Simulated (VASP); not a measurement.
# LuTeCl: single point with PBE+D3(BJ)

Slab: LuTeCl, a slab with vacuum.

```xyz
3
Lattice="4.1468 0.0000 0.0000 -2.0734 3.4202 0.0000 0.0000 0.0000 32.0000" Properties=species:S:1:pos:R:3 pbc="T T T"
Lu    0.0000    0.0137   15.9801
Te    0.0000    2.3592   17.7535
Cl    0.0000    2.1874   14.2664
```

The cell was built by a generator and needn't be a form met in nature.

The cell isn't the ideal one: strain along x +0.050, atoms relaxed.

* Program: VASP 6.6.1
* Task: single point
* Functional: PBE
* Dispersion: D3(BJ)
* Potentials or basis: VASP PAW PBE potentials, release 64 (Lu, Te, Cl)
* Cutoff: 520 eV
* k mesh: 9 × 9 × 1
* Occupations: gaussian, width 0.02 eV
* Spin: no spin polarisation

* Largest force: 0.039 eV/Å
* Band gap on the k mesh: 1.17 eV, indirect (least direct gap 1.61 eV)
* Dispersion energy per atom: -0.210 eV

Forces on the atoms (eV/Å):
```
Lu   0.000 -0.006 -0.023
Te   0.000  0.001  0.039
Cl   0.000  0.005 -0.015
```

Levels at points of the mesh, in eV from the valence-band top:
```
           k point  band 17  band 18  band 19  band 20  band 21  band 22
(0.00, 0.00, 0.00)    -1.60    -0.28     0.00     2.27     2.64     2.92
```

Wall time 11 min on 1 thread of AMD EPYC 7R43 64-Core Processor (Zen 3), on a shared host, peak memory 0.69 GiB.

Caveat: spin-orbit coupling is left out, which moves the levels of the heavy elements.
